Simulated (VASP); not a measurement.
Energy against volume of Mg2Sn (antifluorite). Level of theory: PBE GGA with D3 dispersion (Becke-Johnson damping), VASP's PBE PAW potentials (set 64) (plane waves; VASP 6.6.1). Numerical set-up: 520 eV cut-off, 8×8×8 Γ-centred mesh, first-order Methfessel-Paxton smearing of 0.10 eV, potentials Mg Sn_d.

```csv
V (Å³/atom),E (eV/atom)
24.393,-2.76884
25.147,-2.77205
25.902,-2.76884
26.656,-2.76011
```

Fit these four points and predict the energy of the run at 23.638 Å³/atom.

A cubic in V^(−2/3), the third-order Birch-Murnaghan form, passes through the four points with V0 = 25.13 Å³/atom and B0 = 45 GPa, and gives -2.7582 eV/atom there. The run gave -2.7581 eV/atom, +0.1 meV/atom from the fit; all five points give B0 = 46 GPa.

The compound is Mg2Sn in the antifluorite structure. It was relaxed first.
